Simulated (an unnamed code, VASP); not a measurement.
**SiTe2 (fluorite type (invented)): VASP beside the unnamed code**

Aim: how closely do two programs agree when they are given the same cell, functional and k mesh? The cell is generated by rule, not measured, and may not be a known phase. The cell is taken from a series of runs on this material, whose earlier steps may have relaxed, scaled, displaced or heated it; both programs get it as it stands.

Program: the unnamed code. Level of theory: plane waves, with VASP 6.6.1 beside it; PBEsol. Results are calculated unless marked as measured.

**1. The structure**

Symmetry: Fm-3m, No. 225, cubic system. The conventional cell has a = 6.813 Å, b = 6.813 Å, c = 6.813 Å, α = 90.00°, β = 90.00°, γ = 90.00°. Nearest to Si lie 8 Te at 2.95 Å. Nearest to Te lie 4 Si at 2.95 Å. Farther neighbours and most contacts between anions are not listed.

Coordinates:

```xyz
3
Lattice="0.0000 3.4063 3.4063 3.4063 0.0000 3.4063 3.4063 3.4063 0.0000" Properties=species:S:1:pos:R:3 pbc="T T T"
Si    0.0000    0.0000    0.0000
Te    1.7032    1.7032    1.7032
Te    5.1095    5.1095    5.1095
```

**2. VASP: relaxation of cell and atoms, PBEsol**

The relaxed volume is the usual yardstick between codes: in a stiff, nearly cubic crystal its relative difference is about their pressure difference at one cell divided by the bulk modulus.

Lines of VASP's logs that name or quote its potential files are left out.

File INCAR:

```
SYSTEM = SiTe2
PREC = Accurate
ENCUT = 500
EDIFF = 1E-07
NELM = 120
ISMEAR = 0
SIGMA = 0.1
LREAL = .FALSE.
ALGO = Normal
GGA = PS
NBANDS = 14
LORBIT = 11
LWAVE = .FALSE.
LCHARG = .FALSE.
ISIF = 3
IBRION = 2
NSW = 80
EDIFFG = -0.005
LASPH = .TRUE.
GGA_COMPAT = .FALSE.
NELMIN = 4
```

File POSCAR:

```
SiTe2
1.0
    0.0000000000      3.4063230000      3.4063230000
    3.4063230000      0.0000000000      3.4063230000
    3.4063230000      3.4063230000      0.0000000000
Si Te
1 2
Direct
    0.0000000000      0.0000000000      0.0000000000
    0.2499999266      0.2499999266      0.2499999266
    0.7499999266      0.7499999266      0.7499999266
```

File KPOINTS:

```
Automatic mesh
0
Gamma
10 10 10
0 0 0
```

PAW data sets: Si and Te (PBE family, release 64).

Command:

```
$ mpirun -np 1 vasp_std
```

Numbers of over 12 decimals in the logs are rounded to 6 here.

Output:

```text
[banner, memory and clock lines left out]
running    1 mpi-ranks, on    1 nodes
 distrk:  each k-point on    1 cores,    1 groups
 distr:  one band on    1 cores,    1 groups

 POSCAR found type information on POSCAR SiTe
 POSCAR found :  2 types and       3 ions
|                                                                             |
|               ----> ADVICE to this user running VASP <----                  |
|                                                                             |
|     You enforced a specific xc type in the INCAR file but a different       |
|     [... a line on the potential file left out ...]
|     I HOPE YOU KNOW WHAT YOU ARE DOING!                                     |
|                                                                             |

 LDA part: xc-table for (Slater+PW92), standard interpolation
 POSCAR, INCAR and KPOINTS ok, starting setup
 FFT: planning ... GRIDC
 FFT: planning ... GRID_SOFT
 FFT: planning ... GRID
 WAVECAR not read
 entering main loop
       N       E                     dE             d eps       ncg     rms          rms(c)
DAV:   1     0.492230569853E+02    0.49223E+02   -0.55877E+03  1316   0.872E+02
DAV:   2    -0.853016584322E+01   -0.57753E+02   -0.53274E+02  1724   0.133E+02
DAV:   3    -0.116473386389E+02   -0.31172E+01   -0.30852E+01  1640   0.323E+01
DAV:   4    -0.116988619814E+02   -0.51523E-01   -0.51511E-01  1756   0.492E+00
DAV:   5    -0.116997760776E+02   -0.91410E-03   -0.91409E-03  1700   0.603E-01    0.105E+01
DAV:   6    -0.116615055167E+02    0.38271E-01   -0.28775E-02  1550   0.102E+00    0.635E+00
DAV:   7    -0.116509702709E+02    0.10535E-01   -0.24955E-02  1646   0.874E-01    0.588E-01
DAV:   8    -0.116502041786E+02    0.76609E-03   -0.28135E-03  1496   0.358E-01    0.245E-01
DAV:   9    -0.116502339848E+02   -0.29806E-04   -0.32004E-04  1684   0.987E-02    0.184E-01
DAV:  10    -0.116502247155E+02    0.92693E-05   -0.14832E-05  1556   0.239E-02    0.328E-02
DAV:  11    -0.116502248253E+02   -0.10984E-06   -0.13765E-06  1610   0.751E-03    0.136E-02
DAV:  12    -0.116502250771E+02   -0.25175E-06   -0.71065E-08  1204   0.178E-03    0.172E-03
DAV:  13    -0.116502251574E+02   -0.80319E-07   -0.87234E-08  1110   0.169E-03
   1 F= -.11650225E+02 E0= -.11646095E+02  d E =-.116502E+02
 curvature:   0.00 expect dE= 0.000E+00 dE for cont linesearch  0.000E+00
 trial: gam= 0.00000 g(F)=  0.122E-41 g(S)=  0.248E-02 ort = 0.000E+00 (trialstep = 0.100E+01)
 search vector abs. value=  0.248E-02
 bond charge predicted
       N       E                     dE             d eps       ncg     rms          rms(c)
DAV:   1    -0.116548246490E+02   -0.45996E-02   -0.81757E-02  1364   0.132E+00    0.354E-01
DAV:   2    -0.116521395047E+02    0.26851E-02   -0.38076E-03  1346   0.374E-01    0.195E-01
DAV:   3    -0.116512481324E+02    0.89137E-03   -0.13494E-03  1520   0.174E-01    0.100E-01
DAV:   4    -0.116510956208E+02    0.15251E-03   -0.19260E-04  1552   0.661E-02    0.153E-01
DAV:   5    -0.116510785763E+02    0.17044E-04   -0.33317E-05  1842   0.295E-02    0.709E-02
DAV:   6    -0.116510786257E+02   -0.49428E-07   -0.35146E-06  1436   0.100E-02    0.217E-03
DAV:   7    -0.116510785629E+02    0.62841E-07   -0.19853E-07  1326   0.291E-03
   2 F= -.11651079E+02 E0= -.11646853E+02  d E =-.853406E-03
 trial-energy change:   -0.000853  1 .order   -0.000868   -0.002482    0.000745
 step:   0.7641(harm=  0.7691)  dis= 0.00000  next Energy=   -11.651167 (dE=-0.941E-03)
 bond charge predicted
       N       E                     dE             d eps       ncg     rms          rms(c)
DAV:   1    -0.116513706400E+02   -0.29201E-03   -0.45494E-03  1358   0.313E-01    0.828E-02
DAV:   2    -0.116512219778E+02    0.14866E-03   -0.21018E-04  1376   0.879E-02    0.446E-02
DAV:   3    -0.116511734328E+02    0.48545E-04   -0.77711E-05  1502   0.417E-02    0.244E-02
DAV:   4    -0.116511663753E+02    0.70575E-05   -0.99595E-06  1566   0.152E-02    0.361E-02
DAV:   5    -0.116511655740E+02    0.80132E-06   -0.18189E-06  1810   0.690E-03    0.159E-02
DAV:   6    -0.116511654387E+02    0.13528E-06   -0.17638E-07  1066   0.235E-03    0.674E-04
DAV:   7    -0.116511654562E+02   -0.17480E-07   -0.18178E-08   736   0.956E-04
   3 F= -.11651165E+02 E0= -.11646963E+02  d E =-.940299E-03
 curvature:  -0.38 expect dE=-0.350E-07 dE for cont linesearch -0.350E-07
 trial: gam=-0.00602 g(F)=  0.123E-42 g(S)=  0.910E-07 ort = 0.150E-04 (trialstep = 0.953E+00)
 search vector abs. value=  0.103E-09
 reached required accuracy - stopping structural energy minimisation
```

OUTCAR, selected parts (step 2):

```text
ion  position               nearest neighbor table
   1  0.000  0.000  0.000-   2 2.95   3 2.95   3 2.95   3 2.95   2 2.95   2 2.95   2 2.95   3 2.95

  LATTYP: Found a face centered cubic cell.
 ALAT       =     6.8126460000

 Subroutine GETGRP returns: Found 48 space group operations
 (whereof 48 operations were pure point group operations)

The static configuration has the point symmetry O_h .

 Found     47 irreducible k-points:

   k-points           NKPTS =     47   k-points in BZ     NKDIM =     47   number of bands    NBANDS=     14

   dimension x,y,z NGX =    36 NGY =   36 NGZ =   36
   dimension x,y,z NGXF=    72 NGYF=   72 NGZF=   72

   ENCUT  =  500.0 eV  36.75 Ry    6.06 a.u.   8.78  8.78  8.78*2*pi/ulx,y,z

   NELECT =      16.0000    total number of electrons

 k-points in reciprocal lattice and weights: Automatic mesh
   0.00000000  0.00000000  0.00000000       0.001
   0.10000000  0.00000000  0.00000000       0.008
   0.20000000  0.00000000  0.00000000       0.008
   0.30000000  0.00000000  0.00000000       0.008
   0.40000000  0.00000000  0.00000000       0.008
   0.50000000  0.00000000  0.00000000       0.004
   0.10000000  0.10000000  0.00000000       0.006
   0.20000000  0.10000000  0.00000000       0.024
   0.30000000  0.10000000  0.00000000       0.024
[...]
-0.30000000  0.40000000  0.20000000       0.024
  -0.30000000  0.50000000  0.20000000       0.012

 average (electrostatic) potential at core
       1 -82.7884       2 -87.6562       3 -87.6562

 E-fermi :   6.9587

 k-point     1 :       0.0000    0.0000    0.0000
  band No.  band energies     occupation
    ...
      5       3.4916      2.00000
      6       3.4916      2.00000
      7       4.9886      2.00000
      8       4.9886      2.00000
      9       4.9886      2.00000
     10       8.4639      0.00000
     11       8.4639      0.00000
     12       8.4639      0.00000
     13      11.0855      0.00000
     14      11.0855      0.00000

 k-point     2 :       0.1000    0.0000    0.0000
  band No.  band energies     occupation
    ...
      5       3.4378      2.00000
      6       3.4563      2.00000
      7       4.9956      2.00000
      8       4.9956      2.00000
      9       5.7646      2.00000
     10       8.3970      0.00000
     11       8.3970      0.00000
     12       8.4170      0.00000
     13      11.5160      0.00000
     14      11.5160      0.00000

 k-point     3 :       0.2000    0.0000    0.0000
  band No.  band energies     occupation
    ...
      5       3.3301      2.00000
      6       3.6920      2.00000
      7       4.9279      2.00000
      8       4.9279      2.00000
      9       6.8892      1.67427
     10       8.4768      0.00000
     11       8.4768      0.00000
     12       8.6549      0.00000
     13      12.5254      0.00000
     14      12.5254      0.00000

  Total        0.0013735      0.0013735      0.0013735      0.0000000      0.0000000      0.0000000
  in kB        0.0276068      0.0276068      0.0276068      0.0000000      0.0000000      0.0000000
  external PRESSURE =       0.0276068 kB  Pullay stress =       0.0000000 kB

  energy-cutoff  :      500.00
  volume of cell :       79.71
      direct lattice vectors                 reciprocal lattice vectors
     0.000000000  3.415816007  3.415816007    -0.146377908  0.146377908  0.146377908
     3.415816007  0.000000000  3.415816007     0.146377908 -0.146377908  0.146377908
     3.415816007  3.415816007 -0.000000000     0.146377908  0.146377908 -0.146377908

 POSITION                                       TOTAL-FORCE (eV/Angst)
 -----------------------------------------------------------------------------------
      0.00000      0.00000      0.00000         0.000000      0.000000      0.000000
      1.70791      1.70791      1.70791        -0.000000     -0.000000     -0.000000
      5.12372      5.12372      5.12372         0.000000      0.000000     -0.000000
 -----------------------------------------------------------------------------------
    total drift:                                0.000308      0.000308      0.000308

  FREE ENERGIE OF THE ION-ELECTRON SYSTEM (eV)
  ---------------------------------------------------
  free  energy   TOTEN  =       -11.6511654562 eV

  energy  without entropy=      -11.6427613318  energy(sigma->0) =      -11.64696339

 reached required accuracy - stopping structural energy minimisation

 total charge
# of ion       s       p       d       tot
------------------------------------------
    1        0.941   0.564   0.000   1.505
    2        1.428   1.809   0.053   3.291
    3        1.428   1.809   0.053   3.291
--------------------------------------------------
tot          3.798   4.182   0.107   8.087

[... 3 further parts left out ...]
```

**3. The unnamed code: relaxation of cell and atoms, PBEsol**

The unnamed code runs on its default PAW (the set named soft_2) files.

The same cell, functional, mesh and smearing now go to the unnamed code, which takes its cutoff from its data sets.

File input.yaml:

```yaml
crystal:
  lattice:
    - [0.0, 3.4063228739, 3.4063228739]
    - [3.4063228739, 0.0, 3.4063228739]
    - [3.4063228739, 3.4063228739, 0.0]
  atoms:
    - { symbol: Si, position: [0.0, 0.0, 0.0] }
    - { symbol: Te, position: [0.25, 0.25, 0.25] }
    - { symbol: Te, position: [0.75, 0.75, 0.75] }
kpoints:
  mp_grid: { grid: [10, 10, 10] }
hamiltonian:
  xc: pbesol
scf:
  occupations: { method: gaussian, width: 0.1 }
output:
  forces: true
  stress: true
  eigenvalues: true
relax:
  adjacent_minimum: "off"
  f_tol: 0.005
  max_steps: 80
  cell: { stress_tol: 0.05 }
```

Command:

```
$ dft run input.yaml --threads 2 --pin off --max-ram 5120MiB --backend cpu --events-out ev --progress --plain --runs-dir out
```

Output:

```text
Engine: dft, aarch64-unknown-linux-gnu
Pseudopotentials: kind: paw
Pseudopotential: Si, paw, valence charge 4, recommended cutoff 420 eV (normal), Si.paw
Pseudopotential: Te, paw, valence charge 16, recommended cutoff 420 eV (normal), Te.paw
Functional definition: PBEsol
  exchange = pbesol_x
  correlation = pbesol_c
Crystal: 3 atoms, lattice volume = 79.047 Å³
Basis set: ecut = 420 eV, 1471 PW (Γ), exchange–correlation on 72×72×72 points (8 copies of the dense FFT grid, shifted against one another)
Bands: 22, of which v1, the nominal top of the filled ones, is band 18 counted from 1 (17 counted from 0)
Symmetry: 48 space group operations
Space group: Fm-3m (ITA 225), of the structure as read, at distance tolerance 4.3e-5 Å
k-points: 47 of 1000
Non-local potential: Si, projectors of the file, l = 0: 2, l = 1: 2, l = 2: 2
Non-local potential: Te, projectors of the file, l = 0: 2, l = 1: 2, l = 2: 2, l = 3: 2
PAW form: soft (Blöchl's): semilocal exchange-correlation on the pseudo side does not see the compensation charge
PAW frozen core: Si, regenerated for the run's functional, and the local potential with it (the file was generated under x = pbe(κ = 0.804, μ = 0.219515), c = pbe(β = 0.066725))
PAW frozen core: Te, regenerated for the run's functional, and the local potential with it (the file was generated under x = pbe(κ = 0.804, μ = 0.219515), c = pbe(β = 0.066725))
PAW one-centre angular grid: Si, 110 points (default); XC on 64 Gauss nodes
PAW one-centre angular grid: Te, 590 points (default); XC on 64 Gauss nodes
Initial density: superposition of atomic densities (neutral atoms: chi_scale 0, normalization atom), corrected by the library's trained network
Initial wavefunctions: pseudopotential atomic-orbital guess
Functional: x = pbesol(κ = 0.804, μ = 0.123457), c = pbesol(β = 0.046)
SCF iter   1: F=—  HF=-14423.368924 eV  |F-HF|=—  |Δ(HF+E_count)|=         —  Δρ=2.50e-3  dr2=1.01e-2  ethr=1.77e-3  ⟨swp⟩=6.3  Hψ=4928  notcnv=0
preconditioner: auto → LDOS  [metal: Δε(μ)=0.028 eV  Ē_g=7.872 eV  σ=0.100 eV  W_gap=0.16  n_scr=14 (ndim 8)  ℏωp=16.7 eV  f_vac=0.027  D(μ)=1.70/eV (n_scr^D=14)  β→1.0]
SCF iter   2: F=—  HF=-14423.365676 eV  |F-HF|=—  |Δ(HF+E_count)|=   3.25e-3  Δρ=3.73e-4  dr2=8.58e-5  ethr=2.79e-5  ⟨swp⟩=2.0  Hψ=1795  notcnv=0
SCF iter   3: F=—  HF=-14423.365731 eV  |F-HF|=—  |Δ(HF+E_count)|=   5.53e-5  Δρ=6.75e-5  dr2=7.33e-6  ethr=2.38e-7  ⟨swp⟩=3.0  Hψ=1904  notcnv=0
SCF iter   4: F=—  HF=-14423.365733 eV  |F-HF|=—  |Δ(HF+E_count)|=   1.50e-6  Δρ=3.71e-5  dr2=1.04e-6  ethr=2.04e-8  ⟨swp⟩=2.0  Hψ=1874  notcnv=0
iter 5 did not close the SCF: its close was put off for the readings that it lacked (scf_convergence_deferred on its scf_iter line)
SCF iter   5: F=-14423.365732 eV  HF=-14423.365732 eV  |F-HF|=7.06e-10  |Δ(HF+E_count)|=   5.13e-7  Δρ=4.70e-6  dr2=3.22e-8  ethr=2.90e-9  ⟨swp⟩=2.0  Hψ=1873  notcnv=0
SCF iter   6: F=-14423.365732 eV  HF=-14423.365732 eV  |F-HF|=4.00e-11  |Δ(HF+E_count)|=   5.54e-9  Δρ=7.03e-7  dr2=5.92e-10  ethr=8.95e-11  ⟨swp⟩=4.5  Hψ=3789  notcnv=0
SCF 1 converged in 6 iterations: F = -14423.365732 eV  dr2 = 5.92e-10
  greatest PAW one-centre occupation: 0.998 electrons in one spin orbital (limit 2), on the Te atom at site 2 (counted from 0), in its partial waves of l = 2
relax step   1: F+E_penalty+E_count = -14423.36573246 eV  Δ(F+E_penalty+E_count) = +0.000e0 eV  max|allowed force component| = 2.698e-18 eV/Å  Δτ_max = 0.0000 Å  P = +0.397 GPa  Ω = 79.047 Å³  (6 SCF iters, dr2 threshold 1.00e-7 eV, accepted)
[...]
relax step   2: F+E_penalty+E_count = -14423.36617878 eV  Δ(F+E_penalty+E_count) = -4.463e-4 eV  max|allowed force component| = 4.857e-17 eV/Å  Δτ_max = 0.0000 Å  P = -0.158 GPa  Ω = 79.865 Å³  energy of the carried Pulay correction = -1.478e-4 eV  (3 SCF iters, dr2 threshold 3.00e-7 eV, accepted)
[...]
relax step   3: F+E_penalty+E_count = -14423.36633958 eV  Δ(F+E_penalty+E_count) = -1.608e-4 eV  max|allowed force component| = 5.705e-17 eV/Å  Δτ_max = 0.0000 Å  P = -0.002 GPa  Ω = 79.630 Å³  energy of the carried Pulay correction = -1.055e-4 eV  (3 SCF iters, dr2 threshold 6.27e-8 eV, accepted)
[...]
relax step   4: F+E_penalty+E_count = -14423.36645470 eV  Δ(F+E_penalty+E_count) = -1.151e-4 eV  max|allowed force component| = 5.667e-17 eV/Å  Δτ_max = 0.0000 Å  P = -0.002 GPa  Ω = 79.630 Å³  stress off target by 2.30e-3 GPa  SCF on the basis re-selected at this cell (its energy is not comparable with the rows above)  (5 SCF iters)
basis re-selected at this cell: Δ(F+E_penalty+E_count) = -1.151e-4 eV, ΔP = +0.000 GPa vs the last step (what re-selecting the basis moved, of the pressure what is left beyond the Pulay correction that the steps carried, after the strain that the cell walked since its last selection, with what the two solves' SCF thresholds leave and, on support functions, any second-order correction that the steps lacked; it is no m [...]
SCF converged after 5 iterations
Free energy (F): -14423.366455 eV
Harris-Foulkes:  -14423.366455 eV  (|F-HF|=3.64e-12)
Internal energy: -14423.358027 eV  (E = F + TS)
E sigma→0 (E₀):  -14423.362241 eV
Entropy (-TS):   -0.008428 eV (-2.809 meV/atom)
Fermi energy:    9.464475 eV
--- Per-component energies (eV) ---
  E_band       = -488.998534
  E_kinetic    = 400.206168
  E_local      = -2535.526665  (includes V_loc(G=0)·N_el)
  E_nonlocal   = -589.886630
  E_hartree    = 1626.338189
  E_xc         = -301.786818
  E_vxc        = -255.441513  (∫ρ·V_xc dr)
  E_paw        = -9666.708805  (= ΣΔE_a)
  E_vpaw       = -761.026007  (= ΣTr[D̂ρ^β])
  E_aug_tail   = -0.000362  (compensation charges beyond the density's cutoff)
  E_ewald      = -3356.774297
  E_core_change = 0.781191  (= ΣΔE_core)
  E_smearing   = -0.008428  (= −TS)
  E_closure    = 0.000000  (closes the sum)
  Σ components = -14423.366455   (vs F -14423.366455, Δ=0.00e0)
--- Forces (eV/Å), atoms counted from 1 ---
  atom   1  Si    -0.00000000    -0.00000000     0.00000000
  atom   2  Te    -0.00000000    -0.00000000    -0.00000000
  atom   3  Te     0.00000000     0.00000000     0.00000000
  max |Σ_I F_I| component: 1.39e-17 eV/Å
--- Stress (GPa, compression-positive) ---
       -0.002296      -0.000000      -0.000000
       -0.000000      -0.002296      -0.000000
       -0.000000      -0.000000      -0.002296
  P = ⅓ Tr σ = -0.0023 GPa (-0.023 kbar)
--- Band table (eV; the first three rows and the last of 47) ---
  k-point 0: bands = [... 14 lower, 5.9968, 5.9968, 7.4954, 7.4954, 7.4954, 10.9727, 10.9727, 10.9727]
  k-point 1: bands = [... 14 lower, 5.9432, 5.9614, 7.5022, 7.5022, 8.2710, 10.9062, 10.9062, 10.9258]
  k-point 2: bands = [... 14 lower, 5.8358, 6.1968, 7.4341, 7.4341, 9.3954, 10.9868, 10.9868, 11.1643]
  k-point 46: bands = [... 14 lower, 5.6684, 7.2525, 8.2180, 10.5386, 11.1411, 11.1946, 12.9078, 13.1596]
--- Relaxed structure (3 steps of the walk, 3 accepted, 1 SCFs on fresh bases) ---
  F+E_penalty+E_count = -14423.36645470 eV   max|allowed force component| = 5.667e-17 eV/Å   (the final SCF, on the basis selected at the relaxed cell)
  cell:  # Å, volume = 79.6301 Å³
    - [0, 3.414672, 3.414672]
    - [3.414672, 0, 3.414672]
    - [3.414672, 3.414672, 0]
  atoms:
    - { symbol: Si, position: [0, 0, 0] }
    - { symbol: Te, position: [0.250000, 0.250000, 0.250000] }
    - { symbol: Te, position: [0.750000, 0.750000, 0.750000] }
```

Elapsed: 11 s, on 2 threads of Arm Neoverse V1, shared host.

Reading the cycles: dr2 is the Hartree energy of the density residual (eV), the measure of convergence; HF is the Harris–Foulkes estimate of the energy, which meets the free energy F at convergence.

**4. Comparison**

Known differences besides the potentials themselves: the data sets hold 36 valence electrons in the unnamed code (on its default PAW (the set named soft_2) files) and 16 in VASP; the cutoff is 420 eV in the unnamed code and 500 eV in VASP; the unnamed code makes its cores anew for this functional, VASP keeps those of its PBE data sets; the unnamed code adds a Pulay correction to the stress that steers its cell, VASP none. Total energies have different zeros and are not compared.

The two programs side by side:

```
                                         quantity  unnamed  VASP  difference
                                      volume (Å³)   79.63  79.71     -0.10 %
edge a after relaxation, in the typed setting (Å)   4.829  4.831     -0.03 %
```

**5. Summary of results**

```
difference in volume (relaxation of cell and atoms, PBEsol) : -0.10 %
```

The difference in volume is -0.10 % (relaxation of cell and atoms, PBEsol), within the 1.2 % picked in this series as the mark of a large difference, as far as the stopping tolerances let one tell. The data sets hold unlike numbers of valence electrons (36 in the unnamed code and 16 in VASP), so part of the differences may come from the potentials. How closely two codes agree says nothing of how well the functional describes the real material.

[Lines on the potential files, build, host, timing and source positions are cut from VASP's logs without a mark.]

[Logs are printed without paths, hosts, clocks, repeated set-up lines and the standing remarks that a program may print on its own settings, such as how far it seeks lower states.]

[Hosts, paths, dates, database ids (printed as entryN), source tags and the programs' standing remarks are cut or masked in the printed files.]

[VASP runs that did not converge can be left out without a line of their own.]
